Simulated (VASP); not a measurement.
# Ni5C2 in VASP: single point with r2SCAN+rVV10

Aim: the single point of Ni5C2 with r2SCAN+rVV10.

All numbers are computed with VASP 6.6.1; they aren't measurements. Logs are shortened: lines on timing, memory, paths and dates and some standing lists are left out, and cuts for length are marked.

## 1. The slab as given

The cell holds a slab with vacuum, 7 atoms: a = 2.492 Å, b = 2.492 Å, c = 23.486 Å, α = 90.00°, β = 90.00°, γ = 120.00°.

The cell was built by a generator and needn't be a form met in nature.

## 2. Single point, r2SCAN+rVV10, collinear spin, ferromagnetic start

INCAR

```
SYSTEM = Ni5C2
PREC     = Accurate       ! precision mode
ENCUT    = 520            ! plane-wave cutoff, eV
EDIFF    = 1E-6           ! SCF threshold, eV
ISMEAR   = -1             ! smearing method
SIGMA    = 0.05           ! smearing width, eV
LREAL    = .False.        ! projectors in reciprocal space
LASPH    = .True.         ! aspherical terms in the spheres
NELM     = 150            ! most SCF steps
ALGO     = Normal         ! electronic algorithm
ISIF     = 2              ! what is computed and relaxed
LWAVE    = .False.        ! write WAVECAR
LCHARG   = .False.        ! write CHGCAR
ISPIN    = 2              ! spin polarisation
MAGMOM   = 1 1 1 1 1 0 0  ! initial moments
LORBIT   = 11             ! projections on sites
LMAXMIX  = 4              ! l up to which the mixer works
METAGGA  = R2SCAN         ! meta-GGA
LMIXTAU  = .True.       
LUSE_VDW = .True.       
IVDW_NL  = 2            
BPARAM   = 11.95        
CPARAM   = 0.0093       
NBANDS   = 42             ! bands
```

KPOINTS

```
regular mesh
0
Gamma
  12 12 1
  0 0 0
```

POSCAR

```
Ni5C2
1.0
    2.4920000000      0.0000000000      0.0000000000
   -1.2460000000      2.1581353062      0.0000000000
    0.0000000000      0.0000000000     23.4860000000
Ni C
5 2
Direct
    0.0000000000      0.0000000000      0.2767606234
    0.3333333333      0.6666666667      0.3633654092
    0.6666666667      0.3333333333      0.4499701950
    0.0000000000      0.0000000000      0.5365749808
    0.3333333333      0.6666666667      0.6231797667
    0.3333333333      0.6666666667      0.7232393766
    0.6666666667      0.3333333333      0.7232393766
```

Potentials or basis: VASP PAW PBE potentials, release 64 (Ni, C).

On the command line:

```console
cat potpaw_PBE.64/Ni/POTCAR potpaw_PBE.64/C/POTCAR > POTCAR
mpirun -np 1 vasp_std > vasp.out
```

OUTCAR:

```text
SYSTEM = Ni5C2
   PREC = Accurate
   ENCUT = 520
   EDIFF = 1E-6
   ISMEAR = -1
   LREAL = .False.
   LASPH = .True.
   NELM = 150
   ISIF = 2
   ISPIN = 2
   LORBIT = 11
   METAGGA = R2SCAN
   IVDW_NL = 2
   BPARAM = 11.95

 ion  position               nearest neighbor table
   1  0.000  0.000  0.277-   2 2.49   2 2.49   2 2.49
   2  0.333  0.667  0.363-   3 2.49   1 2.49   3 2.49   1 2.49   1 2.49   3 2.49
   3  0.667  0.333  0.450-   2 2.49   4 2.49   2 2.49   4 2.49   4 2.49   2 2.49
   4  0.000  0.000  0.537-   3 2.49   3 2.49   3 2.49   5 2.49   5 2.49   5 2.49
   5  0.333  0.667  0.623-   6 2.35   4 2.49   4 2.49   4 2.49
   6  0.333  0.667  0.723-   7 1.44   7 1.44   7 1.44   5 2.35
   7  0.667  0.333  0.723-   6 1.44   6 1.44   6 1.44

  LATTYP: Found a hexagonal cell.
 ALAT       =     2.4920000000
 C/A-ratio  =     9.4245585875

  Lattice vectors:

 A1 = (   2.4920000000,   0.0000000000,   0.0000000000)
 A2 = (  -1.2460000000,   2.1581353062,   0.0000000000)
 A3 = (   0.0000000000,   0.0000000000,  23.4860000000)

Analysis of symmetry for initial positions (statically):
=====================================================================
 Subroutine PRICEL returns:
 Original cell was already a primitive cell.

 Routine SETGRP: Setting up the symmetry group for a
 hexagonal supercell.

 Subroutine GETGRP returns: Found  6 space group operations
 (whereof  6 operations were pure point group operations)
 out of a pool of 24 trial point group operations.

The static configuration has the point symmetry C_3v.

Analysis of symmetry for dynamics (positions and initial velocities):
=====================================================================
 Subroutine PRICEL returns:
 Original cell was already a primitive cell.

 Routine SETGRP: Setting up the symmetry group for a
 hexagonal supercell.

 Subroutine GETGRP returns: Found  6 space group operations
 (whereof  6 operations were pure point group operations)
 out of a pool of 24 trial point group operations.

The dynamic configuration has the point symmetry C_3v.

Analysis of structural, dynamic, and magnetic symmetry:
=====================================================================
 Subroutine PRICEL returns:
 Original cell was already a primitive cell.

 Routine SETGRP: Setting up the symmetry group for a
 hexagonal supercell.

 Subroutine GETGRP returns: Found  6 space group operations
 (whereof  6 operations were pure point group operations)
[... 146 lines left out ...]
 number of electron      58.0000007 magnetization       3.7238373

 Free energy of the ion-electron system (eV)
  ---------------------------------------------------
  ext. energy  EPLUGINS =         0.00000000
  ---------------------------------------------------
  free energy    TOTEN  =       -76.66113797 eV

  energy without entropy =      -76.62770731  energy(sigma->0) =      -76.64442264

 E-fermi :   3.0251     XC(G=0):  -8.2727

 val. band max:        3.0206234343   @ k =   0.0000   0.0000   0.0000
 cond. band min:       3.0276288742   @ k =   0.0833   0.0000   0.0000
 fundamental gap:      0.0070054399
 Fermi energy:         3.0251421223

 spin component 1

 k-point     1 :       0.0000    0.0000    0.0000
  band No.  band energies     occupation
      1     -18.6138      1.00000
      2      -6.8304      1.00000
      3      -5.9770      1.00000
      4      -4.9685      1.00000
      5      -3.5646      1.00000
      6      -2.5264      1.00000
[... 825 lines left out ...]
     40      11.2099      0.00000
     41      12.4601      0.00000
 Fermi energy:         3.0251421223

 spin component 2

 k-point     1 :       0.0000    0.0000    0.0000
  band No.  band energies     occupation
      1     -18.6171      1.00000
      2      -6.9145      1.00000
      3      -6.2220      1.00000
      4      -5.2008      1.00000
      5      -3.6955      1.00000
      6      -2.3584      1.00000
[... 825 lines left out ...]
     40      11.4730      0.00000
     41      12.8748      0.00000
 [bands above 41 left out]

------------------------ aborting loop because EDIFF is reached ----------------------------------------

  FORCE on cell =-STRESS in cart. coord.  units (eV):
  Direction    XX          YY          ZZ          XY          YZ          ZX
  --------------------------------------------------------------------------------------
  -------------------------------------------------------------------------------------
  Total       -4.3115150     -4.3115150     -3.3182175      0.0000000     -0.0000000      0.0000000
  in kB      -54.6895961    -54.6895961    -42.0900718      0.0000000     -0.0000000      0.0000000
  external PRESSURE =     -50.4897547 kB  Pullay stress =       0.0000000 kB

 VOLUME and BASIS-vectors are now :
 -----------------------------------------------------------------------------
  energy-cutoff  :      520.00
  volume of cell :      126.31
      direct lattice vectors                 reciprocal lattice vectors
     2.492000000  0.000000000  0.000000000     0.401284109  0.231681488  0.000000000
    -1.246000000  2.158135306  0.000000000     0.000000000  0.463362977  0.000000000
     0.000000000  0.000000000 23.486000000     0.000000000  0.000000000  0.042578557

 POSITION                                       TOTAL-FORCE (eV/Angst)
 -----------------------------------------------------------------------------------
      0.00000      0.00000      6.50000        -0.000000      0.000000      0.430505
     -0.00000      1.43876      8.53400        -0.000000     -0.000000     -0.176308
      1.24600      0.71938     10.56800         0.000000     -0.000000      0.004714
      0.00000      0.00000     12.60200        -0.000000     -0.000000      0.167696
     -0.00000      1.43876     14.63600         0.000000     -0.000000     -0.191353
     -0.00000      1.43876     16.98600        -0.000000     -0.000000     -0.162725
      1.24600      0.71938     16.98600        -0.000000     -0.000000     -0.072530
 -----------------------------------------------------------------------------------
    total drift:                                0.000002     -0.000002      0.026050

  FREE ENERGIE OF THE ION-ELECTRON SYSTEM (eV)
  ---------------------------------------------------
  free  energy   TOTEN  =       -76.6611379749 eV

  energy  without entropy=      -76.6277073123  energy(sigma->0) =      -76.64442264

 total charge

# of ion       s       p       d       tot
------------------------------------------
    1        0.504   0.400   8.294   9.198
    2        0.509   0.517   8.288   9.314
    3        0.512   0.514   8.322   9.347
    4        0.508   0.524   8.277   9.309
    5        0.485   0.441   8.359   9.285
    6        0.864   1.765   0.000   2.629
    7        0.869   1.734   0.000   2.603
--------------------------------------------------
tot          4.251   5.895  41.540  51.686

 magnetization (x)

# of ion       s       p       d       tot
------------------------------------------
    1       -0.007  -0.039   0.855   0.809
    2       -0.007  -0.045   0.880   0.828
    3       -0.013  -0.047   0.740   0.680
    4       -0.008  -0.040   0.888   0.840
    5       -0.010  -0.042   0.751   0.700
    6       -0.003  -0.032   0.000  -0.035
    7        0.004   0.030   0.000   0.034
--------------------------------------------------
tot         -0.043  -0.215   4.114   3.855
```

It took 42 min on 1 thread of AMD EPYC 9R14 (Zen 4), shared host; peak memory 0.69 GiB.

Results:

| Property | Result |
| --- | --- |
| Free energy | -76.6611 eV |
| Largest force | 0.431 eV/Å |
| Band gap on the k mesh | none (metal or under the smearing width) |
| Net moment | 3.72 μB per cell |
| Site moments | Ni +0.81, +0.83, +0.68, +0.84, +0.70; C -0.04, +0.03 μB |
| Valence electrons inside the program's atomic spheres | Ni 9.20, 9.31, 9.35, 9.29; C 2.63, 2.60 |

Forces on the atoms (eV/Å):
```
Ni   0.000  0.000  0.431
Ni   0.000  0.000 -0.176
Ni   0.000  0.000  0.005
Ni   0.000  0.000  0.168
Ni   0.000  0.000 -0.191
C    0.000  0.000 -0.163
C    0.000  0.000 -0.073
```

Caveat: the PAW data sets were made with another functional, which shifts forces and pressure a little.
